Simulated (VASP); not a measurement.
VASP runs on NiO (space group Fm-3m) share one base input (HSE06 screened hybrid, plane waves, VASP's PBE PAW potentials (set 64)) and change the settings named in each case.

INCAR:
```
SYSTEM = NiO
PREC = Accurate
ENCUT = 400
EDIFF = 1E-6
NELM = 100
ALGO = Normal
LREAL = .FALSE.
LASPH = .TRUE.
ISMEAR = 0
SIGMA = 0.05
GGA = PE
HFSCREEN = 0.2
AEXX = 0.25
LHFCALC = .TRUE.
PRECFOCK = Fast
ISYM = 3
LMAXMIX = 4
LWAVE = .FALSE.
LCHARG = .FALSE.
ISIF = 2
ISPIN = 2
LORBIT = 11
```

**POSCAR**
```
NiO
1.0
  0.0000000000   2.1251960000   2.1251960000
  2.1251960000   0.0000000000   2.1251960000
  2.1251960000   2.1251960000   0.0000000000
Ni O
1 1
direct
  0.0000000000   0.0000000000   0.0000000000
  0.5000000000   0.5000000000   0.5000000000
```

KPOINTS:
```
Automatic mesh
0
gamma
 7 7 7
```

POTCAR, in this order: Ni O (PBE.64 set). Program: vasp_std. The INCAR's line for the spin-polarised start is left out here.

```
change                                                                           E(σ→0) (eV/atom)  pressure (GPa)  moment (μB)  −TS (eV)
-------------------------------------------------------------------------------  ----------------  --------------  -----------  --------
base run                                                                                  -8.1657          -12.50         2.00    0.0000
AEXX removed, HFSCREEN removed, ISYM removed, LHFCALC removed, PRECFOCK removed           -5.7455          -10.08         1.82   -0.0017
HFRCUT = -1, HFSCREEN removed                                                             -8.7125          -12.89         2.00    0.0000
KPOINTS 4×4×4 Γ-centred mesh                                                              -8.1623          -12.66         2.00    0.0000
KPOINTS 5×5×5 Γ-centred mesh                                                              -8.1658          -12.43         2.00    0.0000
KPOINTS 6×6×6 Γ-centred mesh                                                              -8.1651          -12.55         2.00    0.0000
ENCUT = 280                                                                               -8.2550          -61.20         2.00    0.0000
ENCUT = 240                                                                               -8.3874         -115.92         2.00    0.0000
KPOINTS 4×4×4 Γ-centred mesh                                                              -8.1623          -12.66         2.00    0.0000
EDIFF = 1E-05                                                                             -8.1657          -11.75         2.00    0.0000
another spin-polarised start                                                              -8.1657          -12.68         2.00    0.0000
```
 Energies of different potentials or functionals have different zeros.  All runs are ferromagnetic, as the cell holds a single Ni atom; NiO's ground state is antiferromagnetic and needs a larger cell. Pressures move by some tenths of a GPa with the starting moment and EDIFF alone, so the small differences between k-meshes in that column aren't resolved.

Left out are runs that ran out of time, are held back, or changed the cell or the kind of run, fixed moments of cells without a moment, rows past the twelfth, gaps on odd meshes, pressures of charged cells and columns that move by less than the noise.

The structure comes from a computed database's NiO entry; how it stands against other phases isn't given here. The cell was not relaxed at this level, its lattice was scaled by up to 2.5 %.
